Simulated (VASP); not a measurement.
Computed with PBE GGA, VASP's PBE PAW potentials (set 64) (plane waves; VASP).

VASP input:

QPOINTS:
```
k-points along high-symmetry lines
13
Line-mode
Cartesian
  0.000000   0.000000   0.000000 ! GAMMA
  0.000000   0.314373   0.000000 ! H

  0.000000   0.314373   0.000000 ! H
  0.157187   0.157187   0.000000 ! N

  0.157187   0.157187   0.000000 ! N
  0.000000   0.000000   0.000000 ! GAMMA

  0.000000   0.000000   0.000000 ! GAMMA
  0.157187   0.157187   0.157187 ! P

  0.157187   0.157187   0.157187 ! P
  0.000000   0.314373   0.000000 ! H

  0.157187   0.157187   0.157187 ! P
  0.157187   0.157187   0.000000 ! N
```

### INCAR
```
ALGO = Normal
EDIFF = 1E-7
ENCUT = 400
GGA = PE
IBRION = 6
ISIF = 2
ISMEAR = 1
LASPH = .TRUE.
LCHARG = .FALSE.
LMAXMIX = 4
LPHON_DISPERSION = .TRUE.
LREAL = .FALSE.
LWAVE = .FALSE.
NELM = 100
NFREE = 2
NSW = 1
POTIM = 0.015
PREC = Accurate
SIGMA = 0.1
SYSTEM = Mo
```

POSCAR:
```
Mo
1
   -6.3618610444     6.3618610444     6.3618610444
    6.3618610444    -6.3618610444     6.3618610444
    6.3618610444     6.3618610444    -6.3618610444
Mo
64
Direct
  0.0000000000   0.0000000000   0.0000000000
  0.0000000000   0.0000000000   0.2500000000
  0.0000000000   0.0000000000   0.5000000000
  0.0000000000   0.0000000000   0.7500000000
  0.0000000000   0.2500000000   0.0000000000
  0.0000000000   0.2500000000   0.2500000000
  0.0000000000   0.2500000000   0.5000000000
  0.0000000000   0.2500000000   0.7500000000
  0.0000000000   0.5000000000   0.0000000000
  0.0000000000   0.5000000000   0.2500000000
  0.0000000000   0.5000000000   0.5000000000
  0.0000000000   0.5000000000   0.7500000000
  0.0000000000   0.7500000000   0.0000000000
  0.0000000000   0.7500000000   0.2500000000
  0.0000000000   0.7500000000   0.5000000000
  0.0000000000   0.7500000000   0.7500000000
  0.2500000000   0.0000000000   0.0000000000
  0.2500000000   0.0000000000   0.2500000000
  0.2500000000   0.0000000000   0.5000000000
  0.2500000000   0.0000000000   0.7500000000
  0.2500000000   0.2500000000   0.0000000000
  0.2500000000   0.2500000000   0.2500000000
  0.2500000000   0.2500000000   0.5000000000
  0.2500000000   0.2500000000   0.7500000000
  0.2500000000   0.5000000000   0.0000000000
  0.2500000000   0.5000000000   0.2500000000
  0.2500000000   0.5000000000   0.5000000000
  0.2500000000   0.5000000000   0.7500000000
  0.2500000000   0.7500000000   0.0000000000
  0.2500000000   0.7500000000   0.2500000000
  0.2500000000   0.7500000000   0.5000000000
  0.2500000000   0.7500000000   0.7500000000
  0.5000000000   0.0000000000   0.0000000000
  0.5000000000   0.0000000000   0.2500000000
  0.5000000000   0.0000000000   0.5000000000
  0.5000000000   0.0000000000   0.7500000000
  0.5000000000   0.2500000000   0.0000000000
  0.5000000000   0.2500000000   0.2500000000
  0.5000000000   0.2500000000   0.5000000000
  0.5000000000   0.2500000000   0.7500000000
  0.5000000000   0.5000000000   0.0000000000
  0.5000000000   0.5000000000   0.2500000000
  0.5000000000   0.5000000000   0.5000000000
  0.5000000000   0.5000000000   0.7500000000
  0.5000000000   0.7500000000   0.0000000000
  0.5000000000   0.7500000000   0.2500000000
  0.5000000000   0.7500000000   0.5000000000
  0.5000000000   0.7500000000   0.7500000000
  0.7500000000   0.0000000000   0.0000000000
  0.7500000000   0.0000000000   0.2500000000
  0.7500000000   0.0000000000   0.5000000000
  0.7500000000   0.0000000000   0.7500000000
  0.7500000000   0.2500000000   0.0000000000
  0.7500000000   0.2500000000   0.2500000000
  0.7500000000   0.2500000000   0.5000000000
  0.7500000000   0.2500000000   0.7500000000
  0.7500000000   0.5000000000   0.0000000000
  0.7500000000   0.5000000000   0.2500000000
  0.7500000000   0.5000000000   0.5000000000
  0.7500000000   0.5000000000   0.7500000000
  0.7500000000   0.7500000000   0.0000000000
  0.7500000000   0.7500000000   0.2500000000
  0.7500000000   0.7500000000   0.5000000000
  0.7500000000   0.7500000000   0.7500000000
```

KPOINTS:
```
Regular mesh
0
Gamma
 3 3 3
```

POTCAR, in this order: Mo_sv (PBE.64 set). Program: vasp_std.

Output

OSZICAR:
```
       N       E                     dE             d eps       ncg     rms          rms(c)
DAV:   1     0.106611940546E+05    0.10661E+05   -0.48473E+05  4416   0.146E+03
DAV:   2    -0.204786020510E+03   -0.10866E+05   -0.10557E+05  4508   0.519E+02
DAV:   3    -0.723463421077E+03   -0.51868E+03   -0.49695E+03  5832   0.100E+02
DAV:   4    -0.742813707645E+03   -0.19350E+02   -0.18890E+02  5192   0.139E+01
DAV:   5    -0.743427780502E+03   -0.61407E+00   -0.60794E+00  5496   0.226E+00    0.110E+02
DAV:   6    -0.705852739033E+03    0.37575E+02   -0.88106E+01  4680   0.162E+01    0.285E+01
DAV:   7    -0.700802872146E+03    0.50499E+01   -0.17737E+01  5024   0.637E+00    0.776E+00
DAV:   8    -0.700462801621E+03    0.34007E+00   -0.61928E-01  5296   0.117E+00    0.173E+00
DAV:   9    -0.700467630799E+03   -0.48292E-02   -0.20690E-02  5744   0.242E-01    0.485E-01
DAV:  10    -0.700468542943E+03   -0.91214E-03   -0.14474E-03  5008   0.702E-02    0.377E-02
DAV:  11    -0.700468561187E+03   -0.18244E-04   -0.42683E-05  5632   0.683E-03    0.197E-02
DAV:  12    -0.700468551244E+03    0.99432E-05   -0.12770E-06  4080   0.150E-03    0.181E-03
DAV:  13    -0.700468552478E+03   -0.12342E-05   -0.58941E-08  3120   0.528E-04    0.642E-04
DAV:  14    -0.700468552732E+03   -0.25317E-06   -0.10849E-08  3048   0.130E-04    0.108E-04
DAV:  15    -0.700468552804E+03   -0.72439E-07   -0.47790E-09  2912   0.834E-05
   1 F= -.70046855E+03 E0= -.70045754E+03  d E =-.330469E-01
 Found     1 degrees of freedom:
       N       E                     dE             d eps       ncg     rms          rms(c)
DAV:   1    -0.700462750688E+03    0.58020E-02   -0.16515E+00  6638   0.273E+00    0.196E-01
DAV:   2    -0.700467077807E+03   -0.43271E-02   -0.45398E-02  7006   0.361E-01    0.967E-02
DAV:   3    -0.700467144760E+03   -0.66953E-04   -0.14037E-03  8496   0.686E-02    0.614E-02
DAV:   4    -0.700467119549E+03    0.25211E-04   -0.29339E-04  8344   0.439E-02    0.414E-02
DAV:   5    -0.700467115077E+03    0.44716E-05   -0.71843E-05  8168   0.228E-02    0.130E-02
DAV:   6    -0.700467115329E+03   -0.25108E-06   -0.20834E-05  8584   0.113E-02    0.912E-03
DAV:   7    -0.700467114454E+03    0.87454E-06   -0.43512E-06  8368   0.569E-03    0.343E-03
DAV:   8    -0.700467114536E+03   -0.81578E-07   -0.72074E-07  7528   0.204E-03
   2 F= -.70046711E+03 E0= -.70045610E+03  d E =-.330352E-01
       N       E                     dE             d eps       ncg     rms          rms(c)
DAV:   1    -0.700453201151E+03    0.13913E-01   -0.51491E+00  6512   0.421E+00    0.346E-01
DAV:   2    -0.700467095804E+03   -0.13895E-01   -0.14725E-01  6966   0.653E-01    0.195E-01
DAV:   3    -0.700467267020E+03   -0.17122E-03   -0.52534E-03  8630   0.149E-01    0.126E-01
DAV:   4    -0.700467121875E+03    0.14514E-03   -0.12051E-03  8352   0.890E-02    0.695E-02
DAV:   5    -0.700467121952E+03   -0.76529E-07   -0.25476E-04  8184   0.421E-02    0.293E-02
DAV:   6    -0.700467115902E+03    0.60500E-05   -0.75439E-05  8512   0.227E-02    0.167E-02
DAV:   7    -0.700467114424E+03    0.14779E-05   -0.11056E-05  8248   0.901E-03    0.587E-03
DAV:   8    -0.700467114718E+03   -0.29418E-06   -0.33903E-06  8384   0.450E-03    0.401E-03
DAV:   9    -0.700467114498E+03    0.22021E-06   -0.11384E-06  6888   0.270E-03    0.113E-03
DAV:  10    -0.700467114502E+03   -0.42637E-08   -0.11294E-07  4656   0.851E-04
   3 F= -.70046711E+03 E0= -.70045610E+03  d E =-.330352E-01
```

File OUTCAR:
```
------------------------ aborting loop because EDIFF is reached ----------------------------------------
  FORCE on cell =-STRESS in cart. coord.  units (eV):
  Direction    XX          YY          ZZ          XY          YZ          ZX
  --------------------------------------------------------------------------------------
  Total      -35.0219843    -35.0284806    -35.0284806      0.0000000      0.0000000      0.0000000
  in kB      -54.4802138    -54.4903195    -54.4903195      0.0000000      0.0000000      0.0000000
  external PRESSURE =     -54.4869509 kB  Pullay stress =       0.0000000 kB
  volume of cell :     1029.94
      direct lattice vectors                 reciprocal lattice vectors
    -6.361861044  6.361861044  6.361861044     0.000000000  0.078593354  0.078593354
     6.361861044 -6.361861044  6.361861044     0.078593354  0.000000000  0.078593354
     6.361861044  6.361861044 -6.361861044     0.078593354  0.078593354  0.000000000
 POSITION                                       TOTAL-FORCE (eV/Angst)
 -----------------------------------------------------------------------------------
     -0.01500      0.00000      0.00000         0.192086      0.000000      0.000000
      1.59047      1.59047     -1.59047        -0.013128     -0.005932      0.005932
      3.18093      3.18093     -3.18093         0.000139     -0.003167      0.003167
      4.77140      4.77140     -4.77140        -0.013996     -0.006513      0.006513
      1.59047     -1.59047      1.59047        -0.013128      0.005932     -0.005932
      3.18093      0.00000      0.00000        -0.039176      0.000000      0.000000
      4.77140      1.59047     -1.59047         0.002188      0.000357     -0.000357
      6.36186      3.18093     -3.18093        -0.000381      0.000016     -0.000016
      3.18093     -3.18093      3.18093         0.000139      0.003167     -0.003167
      4.77140     -1.59047      1.59047         0.002188     -0.000357      0.000357
      6.36186      0.00000      0.00000        -0.006233      0.000000      0.000000
      7.95233      1.59047     -1.59047         0.002216     -0.000311      0.000311
      4.77140     -4.77140      4.77140        -0.013996      0.006513     -0.006513
      6.36186     -3.18093      3.18093        -0.000381     -0.000016      0.000016
      7.95233     -1.59047      1.59047         0.002216      0.000311     -0.000311
      9.54279      0.00000      0.00000        -0.041074      0.000000      0.000000
     -1.59047      1.59047      1.59047        -0.013996      0.006513      0.006513
      0.00000      3.18093      0.00000         0.002643     -0.000188     -0.000000
      1.59047      4.77140     -1.59047        -0.000097      0.000365      0.001227
      3.18093      6.36186     -3.18093        -0.002676     -0.000000      0.001519
      0.00000      0.00000      3.18093         0.002643     -0.000000     -0.000188
      1.59047      1.59047      1.59047        -0.013128     -0.005932     -0.005932
      3.18093      3.18093      0.00000        -0.002600     -0.001440      0.000000
      4.77140      4.77140     -1.59047        -0.000110     -0.001190     -0.000287
      1.59047     -1.59047      4.77140        -0.000097      0.001227      0.000365
      3.18093      0.00000      3.18093        -0.002600      0.000000     -0.001440
      4.77140      1.59047      1.59047         0.002188      0.000357      0.000357
      6.36186      3.18093      0.00000         0.001000     -0.000004     -0.000000
      3.18093     -3.18093      6.36186        -0.002676      0.001519      0.000000
      4.77140     -1.59047      4.77140        -0.000110     -0.000287     -0.001190
      6.36186      0.00000      3.18093         0.001000     -0.000000     -0.000004
      7.95233      1.59047      1.59047         0.002216     -0.000311     -0.000311
     -3.18093      3.18093      3.18093         0.000139      0.003167      0.003167
     -1.59047      4.77140      1.59047        -0.000110     -0.000287      0.001190
      0.00000      6.36186      0.00000        -0.001212      0.000000      0.000000
      1.59047      7.95233     -1.59047        -0.000097     -0.000365      0.001227
     -1.59047      1.59047      4.77140        -0.000110      0.001190     -0.000287
      0.00000      3.18093      3.18093        -0.000381     -0.000016     -0.000016
      1.59047      4.77140      1.59047        -0.000097      0.000365     -0.001227
      3.18093      6.36186      0.00000        -0.001570     -0.000000      0.000000
      0.00000      0.00000      6.36186        -0.001212      0.000000      0.000000
      1.59047      1.59047      4.77140        -0.000097     -0.001227      0.000365
      3.18093      3.18093      3.18093         0.000139     -0.003167     -0.003167
      4.77140      4.77140      1.59047        -0.000110     -0.001190      0.000287
      1.59047     -1.59047      7.95233        -0.000097      0.001227     -0.000365
      3.18093      0.00000      6.36186        -0.001570      0.000000     -0.000000
      4.77140      1.59047      4.77140        -0.000110      0.000287     -0.001190
      6.36186      3.18093      3.18093        -0.000381      0.000016      0.000016
     -4.77140      4.77140      4.77140        -0.013128      0.005932      0.005932
     -3.18093      6.36186      3.18093        -0.002600     -0.000000      0.001440
     -1.59047      7.95233      1.59047        -0.000110      0.000287      0.001190
      0.00000      9.54279      0.00000         0.002643      0.000188      0.000000
     -3.18093      3.18093      6.36186        -0.002600      0.001440     -0.000000
     -1.59047      4.77140      4.77140         0.002188     -0.000357     -0.000357
      0.00000      6.36186      3.18093         0.001000      0.000000      0.000004
      1.59047      7.95233      1.59047        -0.000097     -0.000365     -0.001227
     -1.59047      1.59047      7.95233        -0.000110      0.001190      0.000287
      0.00000      3.18093      6.36186         0.001000      0.000004      0.000000
      1.59047      4.77140      4.77140         0.002216      0.000311      0.000311
      3.18093      6.36186      3.18093        -0.002676      0.000000     -0.001519
      0.00000      0.00000      9.54279         0.002643      0.000000      0.000188
      1.59047      1.59047      7.95233        -0.000097     -0.001227     -0.000365
      3.18093      3.18093      6.36186        -0.002676     -0.001519      0.000000
      4.77140      4.77140      4.77140        -0.013996     -0.006513     -0.006513
 -----------------------------------------------------------------------------------
    total drift:                                0.001002      0.000000      0.000000
  FREE ENERGIE OF THE ION-ELECTRON SYSTEM (eV)
  ---------------------------------------------------
  free  energy   TOTEN  =      -700.4671145022 eV

  energy  without entropy=     -700.4340793299  energy(sigma->0) =     -700.45610278
```
(Selected blocks of OUTCAR.)

The cell is a 4×4×4 supercell, built from Mo (bcc) that is stretched beyond its equilibrium volume, hence the negative pressure.
